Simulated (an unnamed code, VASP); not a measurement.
# Al2SeS (Al2SSe 3 layers, AB) in two plane-wave programs, part 2 of 2

One calculation is typed for both programs; each brings its own data sets. How far apart do they land? The cell is taken from a series of runs on this material, whose earlier steps may have relaxed, scaled, displaced or heated it; both programs get it as it stands.

VASP 6.6.1 and the unnamed code.

So far: Starting point; VASP: single point, PBE, spin-orbit coupling.

**3. The unnamed code: single point, PBE, spin-orbit coupling**

Level of this step: the unnamed code beside VASP: Kohn-Sham DFT, plane waves, PBE, spin-orbit coupling (unnamed code).

The unnamed code runs on its fully relativistic PAW (standard-fr) files.

The same cell, functional, mesh and smearing now go to the unnamed code, which takes its cutoff from its data sets.

input.yaml

```yaml
crystal:
  lattice:
    - [3.6385796146, 0.0, 0.0]
    - [-1.8192898073, 3.15110238, 0.0]
    - [0.0, 0.0, 38.8304388023]
  atoms:
    - { symbol: Se, position: [0.3333333333, 0.6666666667, 0.2317769327] }
    - { symbol: Al, position: [0.0, 0.0, 0.2631591042] }
    - { symbol: Al, position: [0.0, 0.0, 0.3293159851] }
    - { symbol: S, position: [0.3333333333, 0.6666666667, 0.3557677635] }
    - { symbol: Se, position: [0.6666666667, 0.3333333333, 0.4379794732] }
    - { symbol: Al, position: [0.3333333333, 0.6666666667, 0.4692928394] }
    - { symbol: Al, position: [0.3333333333, 0.6666666667, 0.5354174804] }
    - { symbol: S, position: [0.6666666667, 0.3333333333, 0.561845071] }
    - { symbol: Se, position: [0.3333333333, 0.6666666667, 0.6441993829] }
    - { symbol: Al, position: [0.0, 0.0, 0.6755051255] }
    - { symbol: Al, position: [0.0, 0.0, 0.7416810628] }
    - { symbol: S, position: [0.3333333333, 0.6666666667, 0.7682230673] }
kpoints:
  mp_grid: { grid: [12, 12, 1] }
  band_path: { path: [[0, 0, 0], [0.12, 0, 0]], npoints: 24 }
hamiltonian:
  xc: pbe
  pseudopotentials: { kind: paw_fr }
magnetization:
  noncollinear: true
  spin_orbit: true
scf:
  occupations: { method: fermi_dirac, width: 0.02585 }
  convergence: { dr2_threshold: 1.0e-09 }
efield:
  axis: 3
  dipole_correction: true
  ramp_position: 0.97
  ramp_width: 0.06
  amplitude: 0
output:
  write_potential: true
  write_density: true
  volumetric_format: npy
```

The run is started by

```bash
dft run input.yaml --threads 4 --pin off --max-ram 12288MiB --backend cpu --events-out ev --progress --plain --runs-dir out
```

Numbers of over 12 decimals in the logs are rounded to 6 here.

What it wrote:

```text
Engine: dft, aarch64-unknown-linux-gnu
Pseudopotentials: kind: paw_fr
Pseudopotential: Se, paw_fr, valence charge 16, recommended cutoff 420 eV (normal), Se.paw#standard-fr
Pseudopotential: Al, paw_fr, valence charge 3, recommended cutoff 420 eV (normal), Al.paw#standard-fr
Pseudopotential: S, paw_fr, valence charge 6, recommended cutoff 420 eV (normal), S.paw#standard-fr
Functional definition: PBE
  parameter kappa = 0.804
  parameter beta = 0.066725
  exchange = pbe_x(kappa = kappa, mu = beta*pi^2/3)
  correlation = pbe_c(beta = beta)
non-collinear run that drives no moment, with spin-orbit: no starting moment large enough to seed its density (crystal.atoms[].spin), no starting occupations that ask for one, no magnetisation constraint and no magnetic field, so the semilocal B_xc is pinned to zero
Crystal: 12 atoms, lattice volume = 445.212 Å³
Basis set: ecut = 420 eV, 8589 PW (Γ)
Bands: 108, of which v1, the nominal top of the filled ones, is band 84 counted from 1 (83 counted from 0)
Symmetry: 6 space group operations + 6 with time reversal
Space group: P3m1 (ITA 156), of the structure as read, at distance tolerance 7.6e-5 Å
k-points: 19 of 144 (time reversal used)
Projection manifold: j_resolved (fully-relativistic pseudo-atomic orbitals)
Non-local potential: Se, projectors of the file, l = 0: 2, l = 1: 4, l = 2: 6, l = 3: 2
Non-local potential: Al, projectors of the file, l = 0: 2, l = 1: 4, l = 2: 2
Non-local potential: S, projectors of the file, l = 0: 2, l = 1: 4, l = 2: 4
PAW form: soft (Blöchl's): semilocal exchange-correlation on the pseudo side does not see the compensation charge
PAW one-centre angular grid: Se, 590 points (default); XC on 96 Gauss nodes
PAW one-centre angular grid: Al, 110 points (default); XC on 64 Gauss nodes
PAW one-centre angular grid: S, 110 points (default); XC on 64 Gauss nodes
Initial density: superposition of atomic densities (neutral atoms: chi_scale 0, normalization atom)
Initial wavefunctions: pseudopotential atomic-orbital guess
Functional: x = pbe(κ = 0.804, μ = 0.219515), c = pbe(β = 0.066725)
SCF iter   1: F=—  HF=-22349.540158 eV  |F-HF|=—  |Δ(HF+E_count)|=         —  Δρ=2.97e-2  dr2=5.01e0  dr2_m=0.00e0 (ungated)  ethr=3.10e-3  |M|=0.00e0 ∫|m|=0.00e0 μB  |m|>n=0.0e0 m-floor=0.0e0 τ_xc=0.0e0  β_m=0.30  p=0.000 e·Å  D=5.84e-7 V/Å  ΔV_dip=-0.00 eV  dr2_dipole=2.49e-3  V_vac-E_F(+/−)=5.94/5.94 eV  ⟨swp⟩=8.3  Hψ=11516  notcnv=0  defer=46
efield: sawtooth ramp at fractional position 0.9700 (set: `efield.ramp_position`, or a place that a band, a saddle search or an elastic batch's reference lends), width 0.0600; the density the first Hamiltonian is built on has a dipole p = 0.000 e·Å; the dipole correction subtracts the counter field D = 5.84e-7 V/Å, which shifts the + side's vacuum level by -0.00 eV against the − side's; the planar-averaged density in the ramp window peaks in size at 3.1e-6 e/Å³
preconditioner: auto → Resta (q_TF=auto, 2.066 Å⁻¹)  ε∞=2.9  [insulator: Δε(μ)=1.834 eV  Ē_g=9.451 eV  σ=0.026 eV  W_gap=1.00  n_scr=66 (ndim 8)  ℏωp=12.9 eV  f_vac=0.372  D(μ)=0.00/eV (n_scr^D=0)  ε∞_Penn≈2.9  vacuum switching on, ρ_ref=6.5e-3 e/Å³]
spin=Noncollinear: Resta preconditioning applied to the charge; magnetization (m_x, m_y, m_z) channels mix plain (no charge-response kernel on spin).
SCF iter   2: F=—  HF=-22348.773362 eV  |F-HF|=—  |Δ(HF+E_count)|=   7.67e-1  Δρ=2.06e-2  dr2=2.20e0  dr2_m=0.00e0 (ungated)  ethr=3.10e-3  |M|=0.00e0 ∫|m|=0.00e0 μB  |m|>n=0.0e0 m-floor=0.0e0 τ_xc=0.0e0  β_m=0.58  p=-0.012 e·Å  D=-4.97e-3 V/Å  ΔV_dip=0.19 eV  dr2_dipole=7.97e-6  V_vac-E_F(+/−)=5.78/5.58 eV  ⟨swp⟩=1.4  Hψ=2421  notcnv=0  defer=248
SCF iter   3: F=—  HF=-22348.282391 eV  |F-HF|=—  |Δ(HF+E_count)|=   4.91e-1  Δρ=4.23e-3  dr2=9.52e-2  dr2_m=0.00e0 (ungated)  ethr=2.62e-3  |M|=0.00e0 ∫|m|=0.00e0 μB  |m|>n=0.0e0 m-floor=0.0e0 τ_xc=0.0e0  β_m=0.62  p=0.008 e·Å  D=3.23e-3 V/Å  ΔV_dip=-0.13 eV  dr2_dipole=2.21e-3  V_vac-E_F(+/−)=4.91/5.03 eV  ⟨swp⟩=2.2  Hψ=2763  notcnv=0  defer=292
SCF iter   4: F=—  HF=-22348.279382 eV  |F-HF|=—  |Δ(HF+E_count)|=   3.01e-3  Δρ=1.24e-3  dr2=6.17e-3  dr2_m=0.00e0 (ungated)  ethr=1.13e-4  |M|=0.00e0 ∫|m|=0.00e0 μB  |m|>n=0.0e0 m-floor=0.0e0 τ_xc=0.0e0  β_m=0.70  p=-0.014 e·Å  D=-5.53e-3 V/Å  ΔV_dip=0.21 eV  dr2_dipole=1.06e-4  V_vac-E_F(+/−)=5.04/4.82 eV  ⟨swp⟩=2.3  Hψ=2985  notcnv=0  defer=342
SCF iter   5: F=—  HF=-22348.282085 eV  |F-HF|=—  |Δ(HF+E_count)|=   2.70e-3  Δρ=2.90e-4  dr2=4.59e-4  dr2_m=0.00e0 (ungated)  ethr=7.34e-6  |M|=0.00e0 ∫|m|=0.00e0 μB  |m|>n=0.0e0 m-floor=0.0e0 τ_xc=0.0e0  β_m=0.85  p=-0.009 e·Å  D=-3.70e-3 V/Å  ΔV_dip=0.14 eV  dr2_dipole=8.89e-5  V_vac-E_F(+/−)=4.95/4.81 eV  ⟨swp⟩=2.0  Hψ=2886  notcnv=0  defer=342
[...]
NSCF: frozen V_eff on 25 k-points
efield: sawtooth ramp at fractional position 0.9700 (kept from the solve that this one continues, or follows in the run), width 0.0600; the density the first Hamiltonian is built on has a dipole p = -0.012 e·Å; the dipole correction subtracts the counter field D = -4.93e-3 V/Å, which shifts the + side's vacuum level by +0.19 eV against the − side's; the planar-averaged density in the ramp window peaks in size at 3.0e-6 e/Å³
WARN: The output density's exchange-correlation potential varies sharply where the density is thin. Do not read a vacuum level from v_tot or v_xc, or from such a field of the output density. On a cell that repeats whose density bears no net charge and no dipole along the vacuum's axis use v_es (v_loc + v_h of the components); under efield.dipole_correction with no amplitude use v_es + v_field, which holds any externa [...]
SCF converged after 12 iterations
Magnetization: |M| = 0.0000 μB,  M = (+0.0000, +0.0000, +0.0000) μB
Absolute magnetization: 0.0000 μB (∫|m|)
  site 0: m = (+0.0000, +0.0000, +0.0000) μB, |m| = 0.0000 μB  (R = 1.00 Å)
  site 1: m = (+0.0000, +0.0000, +0.0000) μB, |m| = 0.0000 μB  (R = 1.00 Å)
  site 2: m = (+0.0000, +0.0000, +0.0000) μB, |m| = 0.0000 μB  (R = 0.96 Å)
  site 3: m = (+0.0000, +0.0000, +0.0000) μB, |m| = 0.0000 μB  (R = 0.96 Å)
  site 4: m = (+0.0000, +0.0000, +0.0000) μB, |m| = 0.0000 μB  (R = 1.00 Å)
  site 5: m = (+0.0000, +0.0000, +0.0000) μB, |m| = 0.0000 μB  (R = 1.00 Å)
  site 6: m = (+0.0000, +0.0000, +0.0000) μB, |m| = 0.0000 μB  (R = 0.96 Å)
  site 7: m = (+0.0000, +0.0000, +0.0000) μB, |m| = 0.0000 μB  (R = 0.96 Å)
  site 8: m = (+0.0000, +0.0000, +0.0000) μB, |m| = 0.0000 μB  (R = 1.00 Å)
  site 9: m = (+0.0000, +0.0000, +0.0000) μB, |m| = 0.0000 μB  (R = 1.00 Å)
  site 10: m = (+0.0000, +0.0000, +0.0000) μB, |m| = 0.0000 μB  (R = 0.97 Å)
  site 11: m = (+0.0000, +0.0000, +0.0000) μB, |m| = 0.0000 μB  (R = 0.97 Å)
Free energy (F): -22348.282572 eV
Harris-Foulkes:  -22348.282572 eV  (|F-HF|=1.64e-10)
Internal energy: -22348.282572 eV  (E = F + TS)
E sigma→0 (E₀):  -22348.282572 eV
Fermi energy:    1.833605 eV
Dipole field:    D = -0.004933 V/Å  (p = -0.012138 e·Å, saw-weighted, corrected)
Work function:   Φ+ = 4.9672 eV   Φ− = 4.7756 eV
Levels:          The Fermi level and band energies are counted from a zero that moves with the ramp; work functions are not
--- Per-component energies (eV) ---
  E_band       = -1601.607133
  E_kinetic    = 815.095982
  E_local      = -64507.040473  (includes V_loc(G=0)·N_el)
  E_nonlocal   = -1639.700471
  E_hartree    = 31919.701828
  E_xc         = -842.518631
  E_vxc        = -730.558788  (∫ρ·V_xc dr)
  E_paw        = -10339.344599  (= ΣΔE_a)
  E_vpaw       = 621.541892  (= ΣTr[D̂ρ^β])
  E_aug_tail   = -0.001765  (compensation charges beyond the density's cutoff)
  E_efield     = 0.000030  (sawtooth field / dipole correction)
  E_vefield    = -0.348314  (∫n·V_field dr)
  E_ewald      = 22245.525526
  E_smearing   = -0.000000  (= −TS)
  E_closure    = 0.000000  (closes the sum)
  Σ components = -22348.282572   (vs F -22348.282572, Δ=0.00e0)
--- Band table (eV; the first three rows and the last of 19) ---
  k-point 0: bands = [... 80 lower, 0.6163, 0.6163, 1.0409, 1.0409, 3.7458, 3.7458, 3.9553, 3.9553, ... 20 higher]
  k-point 1: bands = [... 80 lower, 0.6383, 0.6576, 1.0491, 1.0622, 4.1284, 4.1400, 4.3072, 4.3177, ... 20 higher]
  k-point 2: bands = [... 80 lower, 0.6961, 0.7186, 1.0127, 1.0308, 4.4831, 4.4864, 4.6096, 4.6118, ... 20 higher]
  k-point 18: bands = [... 80 lower, -0.0993, -0.0865, -0.0625, -0.0506, 2.6925, 2.7229, 2.7282, 2.7572, ... 20 higher]
```

It took 4.1 min on 4 threads of Arm Neoverse V2, shared host; peak memory 4.4 GiB.

The column dr2 measures how far the density is from self-consistency, as an energy; F and HF (Harris–Foulkes) agree once it is small.

**4. Comparison**

Known differences besides the potentials themselves: spin-orbit coupling enters by fully relativistic files in the unnamed code and inside the spheres in VASP; the data sets hold 84 valence electrons in the unnamed code (on its fully relativistic PAW (standard-fr) files) and 54 in VASP; the cutoff is 420 eV in the unnamed code and 400 eV in VASP. Total energies have different zeros and are not compared.

Compared:

| quantity | unnamed code | VASP | difference |
| --- | --- | --- | --- |
| gap on the k mesh (eV) | 1.515 | 1.532 | -0.017 |

A gap on the mesh is an upper bound, since the band edges may lie between its points. Where the cell holds vacuum, a pressure given here is an average over it and none of the material.

**5. Outcome**

```json
{
  "difference in gap on the k mesh (single point, PBE, spin-orbit coupling)": "-0.017 eV"
}
```

In words: The difference in gap on the k mesh is -0.017 eV (single point, PBE, spin-orbit coupling), within the 0.08 eV picked in this series as the mark of a large difference. The data sets hold unlike numbers of valence electrons (84 in the unnamed code and 54 in VASP), so part of the differences may come from the potentials. How closely two codes agree says nothing of how well the functional describes the real material.

[Lines on the potential files, build, host, timing and source positions are cut from VASP's logs without a mark.]

[Logs are printed without paths, hosts, clocks, repeated set-up lines and the standing remarks that a program may print on its own settings, such as how far it seeks lower states.]

[Hosts, paths, dates, database ids (printed as entryN), source tags and the programs' standing remarks are cut or masked in the printed files.]

[VASP runs that did not converge can be left out without a line of their own.]
